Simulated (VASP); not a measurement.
Method: PBE GGA, VASP's PBE PAW potentials (set 64) (plane waves; VASP).

A VASP calculation is set up with these files.

File POSCAR:
```
MgSe
1
    0.0000000000     2.7521041350     2.7521041350
    2.7521041350     0.0000000000     2.7521041350
    2.7521041350     2.7521041350     0.0000000000
Mg Se
1 1
Direct
  0.0000000000   0.0000000000   0.0000000000
  0.5000000000   0.5000000000   0.5000000000
```

### INCAR
```
! general
SYSTEM  = MgSe
PREC    = Accurate
ENCUT   = 520
LREAL   = .FALSE.
LASPH   = .TRUE.
ICHARG  = 11

! electronic loop
EDIFF   = 1E-7
NELM    = 100
ALGO    = Normal
LMAXMIX = 4

! smearing
ISMEAR  = 0
SIGMA   = 0.05

! functional
GGA     = PE

! output
LWAVE   = .FALSE.
LCHARG  = .FALSE.
LORBIT  = 11
```

KPOINTS:
```
k-points along high-symmetry lines
15
Line-mode
Reciprocal
  0.000000   0.000000   0.000000 ! GAMMA
  0.500000  -0.000000   0.500000 ! X

  0.500000  -0.000000   0.500000 ! X
  0.625000   0.250000   0.625000 ! U

  0.375000   0.375000   0.750000 ! K
  0.000000   0.000000   0.000000 ! GAMMA

  0.000000   0.000000   0.000000 ! GAMMA
  0.500000   0.500000   0.500000 ! L

  0.500000   0.500000   0.500000 ! L
  0.500000   0.250000   0.750000 ! W

  0.500000   0.250000   0.750000 ! W
  0.500000  -0.000000   0.500000 ! X
```

POTCAR, in this order: Mg Se (PBE.64 set). Program: vasp_std. Read from the step before: CHGCAR.

The run wrote:

File OUTCAR:
```
 ion  position               nearest neighbor table
   1  0.000  0.000  0.000-   2 2.75   2 2.75   2 2.75   2 2.75   2 2.75   2 2.75
   2  0.500  0.500  0.500-   1 2.75   1 2.75   1 2.75   1 2.75   1 2.75   1 2.75
  LATTYP: Found a face centered cubic cell.
 ALAT       =     5.5042082700
 Subroutine PRICEL returns:
 Original cell was already a primitive cell.
 Subroutine GETGRP returns: Found 48 space group operations
The static configuration has the point symmetry O_h .
The dynamic configuration has the point symmetry O_h .
 Subroutine INISYM returns: Found 48 space group operations
   k-points           NKPTS =     90   k-points in BZ     NKDIM =     90   number of bands    NBANDS=      8
   number of dos      NEDOS =    301   number of ions     NIONS =      2
   total plane-waves  NPLWV =  27000
   dimension x,y,z NGX =    30 NGY =   30 NGZ =   30
   dimension x,y,z NGXF=    60 NGYF=   60 NGZF=   60
   ions per type =               1   1
   PREC   = accura    normal or accurate (medium, high low for compatibility)
   ISTART =      0    job   : 0-new  1-cont  2-samecut
   ICHARG =     11    charge: 1-file 2-atom 10-const
   ISPIN  =      1    spin polarized calculation?
   LNONCOLLINEAR =      F non collinear calculations
   LSORBIT =      F    spin-orbit coupling
   INIWAV =      1    electr: 0-lowe 1-rand  2-diag
   ENCUT  =  520.0 eV  38.22 Ry    6.18 a.u.   7.24  7.24  7.24*2*pi/ulx,y,z
...
```

### OSZICAR
```
       N       E                     dE             d eps       ncg     rms          rms(c)
DAV:   1     0.225276251810E+02    0.22528E+02   -0.34998E+03  1480   0.789E+02
DAV:   2    -0.550764676470E+01   -0.28035E+02   -0.26594E+02  1936   0.942E+01
DAV:   3    -0.643685071925E+01   -0.92920E+00   -0.92920E+00  1704   0.234E+01
DAV:   4    -0.644028711493E+01   -0.34364E-02   -0.34364E-02  2336   0.161E+00
DAV:   5    -0.644029126344E+01   -0.41485E-05   -0.41486E-05  1896   0.385E-02
DAV:   6    -0.644029130820E+01   -0.44753E-07   -0.44754E-07  2360   0.286E-03
   1 F= -.64402913E+01 E0= -.64402913E+01  d E =-.242180E-17
```

### OUTCAR
```
 val. band max:        2.9852270247   @ k =   0.0000   0.0000   0.0000

 cond. band min:       4.7381652151   @ k =   0.5000   0.0000   0.5000



 k-point     1 :       0.0000    0.0000    0.0000
  band No.  band energies     occupation
      1      -9.8004      2.00000
      2       2.9852      2.00000
      3       2.9852      2.00000
      4       2.9852      2.00000
      5       5.3900      0.00000
      6      10.4065      0.00000
      7      10.4065      0.00000
      8      10.4065      0.00000

 k-point     2 :       0.0357    0.0000    0.0357
  band No.  band energies     occupation
      1      -9.7864      2.00000
      2       2.8371      2.00000
      3       2.9544      2.00000
      4       2.9544      2.00000
      5       5.5589      0.00000
      6      10.2961      0.00000
      7      10.4639      0.00000
      8      10.4639      0.00000

 k-point     3 :       0.0714    0.0000    0.0714
  band No.  band energies     occupation
      1      -9.7446      2.00000
      2       2.4808      2.00000
      3       2.8658      2.00000
      4       2.8658      2.00000
      5       5.9734      0.00000
      6      10.0131      0.00000
      7      10.6306      0.00000
      8      10.6306      0.00000

 k-point     4 :       0.1071    0.0000    0.1071
  band No.  band energies     occupation
      1      -9.6764      2.00000
      2       2.0402      2.00000
      3       2.7300      2.00000
      4       2.7300      2.00000
      5       6.4938      0.00000
      6       9.6430      0.00000
      7      10.8582      0.00000
      8      10.8918      0.00000

 k-point     5 :       0.1429    0.0000    0.1429
  band No.  band energies     occupation
      1      -9.5836      2.00000
      2       1.5802      2.00000
      3       2.5609      2.00000
      4       2.5609      2.00000
      5       7.0095      0.00000
      6       9.2463      0.00000
      7      10.1743      0.00000
      8      11.2270      0.00000
...
```

The density is held fixed in this step, so its total energy and stress have no physical meaning.

The compound is MgSe in the rock salt structure. It was relaxed first.
